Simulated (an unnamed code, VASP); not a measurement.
## C: VASP beside the unnamed code

Wanted: the spread between two codes on one cell, functional and k mesh. Of the first pair: The structure shown is the start of the unnamed-code relaxation below; VASP solves that cell, so the two are compared at the walk's first step.

Main program and level: unnamed code; plane waves, with VASP 6.6.1 beside it; PBEsol.

### Step 1. The starting structure

The cell holds 2 atoms: 2 C. Cell: a = 2.582 Å, b = 2.490 Å, c = 23.800 Å, α = 90.0°, β = 90.0°, γ = 121.2°. Vacuum lies along c.

### Step 2. The unnamed code: relaxation, PBEsol

The unnamed code runs on its PAW soft_1 files.

The two programs are compared at the cell with which this relaxation starts, whose forces are those of its first step.

Input file input.yaml:

```yaml
crystal:
  lattice:
    - [2.581581411, 0.0, 0.0]
    - [-1.2907907055, 2.1292524609, 0.0]
    - [0.0, 0.0, 23.8]
  atoms:
    - { symbol: C, position: [0.3325771849, 0.6651543698, 0.4201680672] }
    - { symbol: C, position: [0.6674228151, 0.3348456302, 0.4201680672] }
  periodic: [true, true, false]
kpoints:
  mp_grid: { grid: [24, 24, 1] }
hamiltonian:
  xc: pbesol
  pseudopotentials: { kind: paw, paw: { folder: soft_1 }, xc_functional: pbe }
scf:
  occupations: { method: methfessel_paxton, width: 0.2 }
output:
  forces: true
  stress: true
  eigenvalues: true
relax:
  adjacent_minimum: "off"
  f_tol: 0.001
  max_steps: 60
```

Run with:

```console
$ dft run input.yaml --threads 4 --pin off --max-ram 16384MiB --backend cpu --events-out ev --progress --plain --runs-dir out
```

Numbers of over 12 decimals in the logs are rounded to 6 here.

The log of the run:

```text
Warning: output.stress: scf.convergence.dr2_threshold = 1e-9 eV (the default of a walk held to its f_tol) is looser than the 2e-10 eV advised for a printed stress (1e-10 eV for each atom of the cell: 2). What an SCF threshold leaves in a stress goes as its square root, and in the free energy as the threshold itself, and one threshold admits the most on a small cell: [figures from the program's tests cut] Every solve  [...]
Engine: dft, aarch64-unknown-linux-gnu
Pseudopotentials: kind: paw
Pseudopotential: C, paw, valence charge 4, recommended cutoff 420 eV (normal), soft_1/C.paw
Functional definition: PBEsol
  exchange = pbesol_x
  correlation = pbesol_c
Crystal: 2 atoms, lattice volume = 130.825 Å³
Basis set: ecut = 420 eV, 2553 PW (Γ), exchange–correlation on 36×36×320 points (8 copies of the dense FFT grid, shifted against one another)
Bands: 8, of which v1, the nominal top of the filled ones, is band 4 counted from 1 (3 counted from 0)
Symmetry: 8 space group operations
Space group: Cmmm (ITA 65), of the structure as read, at distance tolerance 5.1e-5 Å
k-points: 157 of 576
Non-local potential: C, projectors of the file, l = 0: 2, l = 1: 2, l = 2: 1
PAW form: soft (Blöchl's): semilocal exchange-correlation on the pseudo side does not see the compensation charge
PAW frozen core: C, regenerated for the run's functional, and the local potential with it (the file was generated under x = pbe(κ = 0.804, μ = 0.219515), c = pbe(β = 0.066725))
PAW one-centre angular grid: C, 110 points (default); XC on 64 Gauss nodes
Initial density: superposition of atomic densities (neutral atoms: chi_scale 0, normalization atom)
Initial wavefunctions: pseudopotential atomic-orbital guess
Functional: x = pbesol(κ = 0.804, μ = 0.123457), c = pbesol(β = 0.046)
SCF iter   1: F=—  HF=-494.171196 eV  |F-HF|=—  |Δ(HF+E_count)|=         —  Δρ=4.28e-2  dr2=2.12e0  ethr=3.10e-3  ⟨swp⟩=8.1  Hψ=13079  notcnv=0
preconditioner: auto → none  [insulator: Δε(μ)=0.599 eV  Ē_g=17.838 eV  σ=0.200 eV  W_gap=1.06  n_scr=12 (ndim 8)  ℏωp=9.2 eV  f_vac=0.800  D(μ)=-0.01/eV (n_scr^D=0)  ε∞_Penn≈1.3]
SCF iter   2: F=—  HF=-493.301838 eV  |F-HF|=—  |Δ(HF+E_count)|=   8.69e-1  S|Δr|=    0.00e0  Δρ=1.56e-2  dr2=1.78e-1  ethr=3.10e-3  ⟨swp⟩=3.4  Hψ=4372  notcnv=0
SCF iter   3: F=—  HF=-493.245624 eV  |F-HF|=—  |Δ(HF+E_count)|=   5.62e-2  S|Δr|=    0.00e0  Δρ=3.03e-3  dr2=3.81e-3  ethr=2.23e-3  ⟨swp⟩=3.4  Hψ=3334  notcnv=0
SCF iter   4: F=—  HF=-493.245659 eV  |F-HF|=—  |Δ(HF+E_count)|=   3.50e-5  S|Δr|=    0.00e0  Δρ=1.01e-4  dr2=1.95e-5  ethr=4.76e-5  ⟨swp⟩=2.6  Hψ=2691  notcnv=0
SCF iter   5: F=—  HF=-493.245674 eV  |F-HF|=—  |Δ(HF+E_count)|=   1.48e-5  S|Δr|=    0.00e0  Δρ=4.04e-5  dr2=8.89e-7  ethr=2.44e-7  ⟨swp⟩=3.1  Hψ=2416  notcnv=0
iter 6 did not close the SCF: its close was put off until two iterations running show no level that it waits for move by more than its bar (scf_convergence_deferred on its scf_iter line)
SCF iter   6: F=-493.245674 eV  HF=-493.245674 eV  |F-HF|=5.00e-8  |Δ(HF+E_count)|=   5.10e-8  S|Δr|=    0.00e0  Δρ=7.96e-6  dr2=7.33e-8  ethr=1.25e-9  ⟨swp⟩=13.2  Hψ=13101  notcnv=0
iter 7 did not close the SCF: its close was put off until two iterations running show no level that it waits for move by more than its bar (scf_convergence_deferred on its scf_iter line)
SCF iter   7: F=-493.245674 eV  HF=-493.245674 eV  |F-HF|=2.23e-9  |Δ(HF+E_count)|=   3.03e-8  S|Δr|=    0.00e0  Δρ=1.86e-6  dr2=3.34e-9  ethr=9.16e-10  ⟨swp⟩=3.4  Hψ=5567  notcnv=0
SCF iter   8: F=-493.245674 eV  HF=-493.245674 eV  |F-HF|=5.62e-11  |Δ(HF+E_count)|=   1.42e-9  S|Δr|=    0.00e0  Δρ=3.35e-7  dr2=8.77e-11  ethr=4.18e-11  ⟨swp⟩=2.4  Hψ=5152  notcnv=0
SCF 1 converged in 8 iterations: F = -493.245674 eV  dr2 = 8.77e-11
  greatest PAW one-centre occupation: 0.658 electrons in one spin orbital (limit 2), on the C atom at site 1 (counted from 0), in its partial waves of l = 0
relax step   1: F+E_penalty+E_count = -493.24567432 eV  Δ(F+E_penalty+E_count) = +0.000e0 eV  max|allowed force component| = 5.304e-2 eV/Å  Δτ_max = 0.0000 Å  (8 SCF iters, dr2 threshold 1.00e-7 eV, accepted)
[...]
relax step   2: F+E_penalty+E_count = -493.24569469 eV  Δ(F+E_penalty+E_count) = -2.037e-5 eV  max|allowed force component| = 2.907e-2 eV/Å  Δτ_max = 0.0003 Å  (2 SCF iters, dr2 threshold 1.76e-7 eV, accepted)
[...]
relax step   3: F+E_penalty+E_count = -493.24570297 eV  Δ(F+E_penalty+E_count) = -8.274e-6 eV  max|allowed force component| = 1.262e-3 eV/Å  Δτ_max = 0.0003 Å  (3 SCF iters, dr2 threshold 5.28e-8 eV, accepted)
[...]
relax step   4: F+E_penalty+E_count = -493.24570297 eV  Δ(F+E_penalty+E_count) = -5.343e-11 eV  max|allowed force component| = 1.261e-3 eV/Å  Δτ_max = 0.0000 Å  (2 SCF iters, accepted)
[...]
relax step   5: F+E_penalty+E_count = -493.24570298 eV  Δ(F+E_penalty+E_count) = -1.602e-8 eV  max|allowed force component| = 5.178e-5 eV/Å  Δτ_max = 0.0000 Å  (2 SCF iters, accepted)
SCF converged after 2 iterations
Stability not checked: this state was not tested for a lower state beside it, because cold or Methfessel-Paxton smearing, or corrected tetrahedra, fill the levels in a way that the test cannot read (fill_not_monotonic; see scf.lower_state_search)
Free energy (F): -493.245703 eV
Harris-Foulkes:  -493.245703 eV  (|F-HF|=1.15e-10)
Internal energy: -493.245924 eV  (E = F + TS)
E sigma→0 (E₀):  -493.245758 eV
Entropy (-TS):   0.000221 eV (0.110 meV/atom)
Fermi energy:    -4.493238 eV
Step filling:    the computed levels leave a gap of 0.5217 eV = 2.6 smearing widths at the electron count; against every level under it full and every level over it empty, smearing changes F+E_penalty+E_count by +0.051 meV and its σ→0 estimate by -4.03e-3 meV
--- Per-component energies (eV) ---
  E_band       = -107.116420
  E_kinetic    = 172.752160
  E_local      = -5874.787355  (includes V_loc(G=0)·N_el)
  E_nonlocal   = 46.378351
  E_hartree    = 2838.805228
  E_xc         = -91.986103
  E_vxc        = -113.633128  (∫ρ·V_xc dr)
  E_paw        = -192.011344  (= ΣΔE_a)
  E_vpaw       = -15.436912  (= ΣTr[D̂ρ^β])
  E_aug_tail   = 0.000034  (compensation charges beyond the density's cutoff)
  E_ewald      = 2607.560905
  E_core_change = 0.042201  (= ΣΔE_core)
  E_smearing   = 0.000221  (= −TS)
  E_closure    = 0.000000  (closes the sum)
  Σ components = -493.245703   (vs F -493.245703, Δ=0.00e0)
--- Forces (eV/Å), atoms counted from 1 ---
  atom   1  C     -0.00000000     0.00005178     0.00000000
  atom   2  C      0.00000000    -0.00005178     0.00000000
  max |Σ_I F_I| component: 1.36e-20 eV/Å
--- 2D stress c σ (N/m, compression-positive) ---
      -15.466637      -0.000000      -0.000000
       -0.000000      -2.792996      -0.000000
        0.000000       0.000000       0.000000
  P = ½ c Tr σ = -9.1298 N/m
--- Band table (eV; the first three rows and the last of 157) ---
  k-point 0: bands = ["-23.4909", "-11.7357", "-7.6924", "-7.3644", "-0.9119 (-0.9123°)", "-0.1531 (-0.1726°)", "0.4975", "0.7722"]
  k-point 1: bands = ["-23.4494", "-11.6865", "-7.7897", "-7.5154", "-0.8559 (-0.8562°)", "-0.0963 (-0.1157°)", "0.5548", "0.8292"]
  k-point 2: bands = ["-23.3249", "-11.5392", "-8.0599", "-7.9496", "-0.6877 (-0.6880°)", "0.0741 (0.0549°)", "0.7266", "1.0002"]
  k-point 156: bands = ["-19.5966", "-14.5686", "-13.1941", "-7.3140", "-1.6989", "4.4849 (4.4848°)", "5.1775", "6.0895"]
  ° read free of the cell's end (the report's vacuum.weakly_bound_levels)
--- Relaxed structure (5 steps of the walk, 5 accepted, 0 SCFs on fresh bases) ---
  F+E_penalty+E_count = -493.24570298 eV   max|allowed force component| = 5.178e-5 eV/Å
  cell:  # Å, volume = 130.8248 Å³
    - [2.581581411, 0.0, 0.0]
    - [-1.2907907055, 2.1292524609, 0.0]
    - [0.0, 0.0, 23.8]
  atoms:
    - { symbol: C, position: [0.332450, 0.664900, 0.420168] }
    - { symbol: C, position: [0.667550, 0.335100, 0.420168] }
```

Wall time 17 s (4 threads of Arm Neoverse V1, shared host); peak memory 0.51 GiB.

### Step 3. VASP: single point, PBEsol, start cell, pair 1

The same cell, functional, mesh and smearing now go to VASP, with its own data sets.

Lines of VASP's logs that name or quote its potential files are left out.

Input file INCAR:

```
SYSTEM = C
PREC = Accurate
ENCUT = 520
EDIFF = 1E-06
NELM = 120
ISMEAR = 1
SIGMA = 0.2
LREAL = .FALSE.
ALGO = Normal
GGA = PS
NBANDS = 10
LORBIT = 11
LWAVE = .FALSE.
LCHARG = .FALSE.
ISIF = 2
LDIPOL = .TRUE.
IDIPOL = 3
DIPOL = 0.5 0.5 0.42
LVHAR = .TRUE.
LASPH = .TRUE.
GGA_COMPAT = .FALSE.
EFERMI = MIDGAP
NELMDL = -8
```

Input file POSCAR:

```
C
1.0
    2.5815814110      0.0000000000      0.0000000000
   -1.2907907055      2.1292524609      0.0000000000
    0.0000000000      0.0000000000     23.8000000000
C
2
Direct
    0.3325772838      0.6651545676      0.4201680672
    0.6674229569      0.3348456856      0.4201680672
```

Input file KPOINTS:

```
Automatic mesh
0
Gamma
24 24 1
0 0 0
```

The projector-augmented-wave data sets are C (PBE family, release 64).

Run with:

```console
$ mpirun -np 1 vasp_std
```

The log of the run:

```text
[banner, memory and clock lines left out]
running    1 mpi-ranks, on    1 nodes
 distrk:  each k-point on    1 cores,    1 groups
 distr:  one band on    1 cores,    1 groups

 POSCAR found type information on POSCAR C
 POSCAR found :  1 types and       2 ions
|                                                                             |
|               ----> ADVICE to this user running VASP <----                  |
|                                                                             |
|     You enforced a specific xc type in the INCAR file but a different       |
|     [... a line on the potential file left out ...]
|     I HOPE YOU KNOW WHAT YOU ARE DOING!                                     |
|                                                                             |

 LDA part: xc-table for (Slater+PW92), standard interpolation
 POSCAR, INCAR and KPOINTS ok, starting setup
 FFT: planning ... GRIDC
 FFT: planning ... GRID_SOFT
 FFT: planning ... GRID
 WAVECAR not read
 entering main loop
       N       E                     dE             d eps       ncg     rms          rms(c)
DAV:   1     0.564556923533E+02    0.56456E+02   -0.31650E+03  3188   0.566E+02
DAV:   2    -0.149087292547E+02   -0.71364E+02   -0.59739E+02  4540   0.114E+02
DAV:   3    -0.201323340924E+02   -0.52236E+01   -0.51778E+01  4498   0.441E+01
DAV:   4    -0.201866024342E+02   -0.54268E-01   -0.54257E-01  4998   0.488E+00
DAV:   5    -0.201870109356E+02   -0.40850E-03   -0.39623E-03  4572   0.285E-01
DAV:   6    -0.201870134966E+02   -0.25610E-05   -0.25598E-05  4888   0.212E-02
DAV:   7    -0.201870135116E+02   -0.14953E-07   -0.14994E-07  4734   0.142E-03
DAV:   8    -0.201870135110E+02    0.57645E-09   -0.29488E-09  4998   0.124E-04    0.586E+00
DAV:   9    -0.194450317361E+02    0.74198E+00   -0.67541E-01  3646   0.482E+00    0.341E+00
DAV:  10    -0.191613000712E+02    0.28373E+00   -0.93398E-01  4302   0.560E+00    0.774E-01
DAV:  11    -0.191580010276E+02    0.32990E-02   -0.22404E-02  4022   0.984E-01    0.102E-01
DAV:  12    -0.191573401234E+02    0.66090E-03   -0.73993E-04  4612   0.169E-01    0.725E-02
DAV:  13    -0.191561581245E+02    0.11820E-02   -0.24136E-03  3996   0.201E-01    0.582E-02
DAV:  14    -0.191562016119E+02   -0.43487E-04   -0.13005E-04  4000   0.607E-02    0.248E-02
DAV:  15    -0.191566239651E+02   -0.42235E-03   -0.24363E-04  3872   0.675E-02    0.122E-02
DAV:  16    -0.191569727755E+02   -0.34881E-03   -0.17096E-05  4164   0.203E-02    0.675E-03
DAV:  17    -0.191574950449E+02   -0.52227E-03   -0.58093E-05  3644   0.281E-02    0.310E-03
DAV:  18    -0.191576349404E+02   -0.13990E-03   -0.11648E-05  3864   0.124E-02    0.215E-03
DAV:  19    -0.191576462048E+02   -0.11264E-04   -0.30898E-07  4282   0.244E-03    0.796E-04
DAV:  20    -0.191576626995E+02   -0.16495E-04   -0.37906E-07  3556   0.263E-03    0.882E-04
DAV:  21    -0.191576639072E+02   -0.12077E-05   -0.72737E-09  4320   0.496E-04    0.181E-04
DAV:  22    -0.191576659208E+02   -0.20137E-05   -0.21880E-08  3424   0.575E-04    0.152E-04
DAV:  23    -0.191576660422E+02   -0.12140E-06   -0.57149E-10  4094   0.131E-04
   1 F= -.19157666E+02 E0= -.19157722E+02  d E =0.168967E-03
```

[end of part 1 of 2]

[Lines on the potential files, build, host, timing and source positions are cut from VASP's logs without a mark.]

[Logs are printed without paths, hosts, clocks, repeated set-up lines and the standing remarks that a program may print on its own settings, such as how far it seeks lower states.]

[Hosts, paths, dates, database ids (printed as entryN), source tags and the programs' standing remarks are cut or masked in the printed files.]

[VASP runs that did not converge can be left out without a line of their own.]
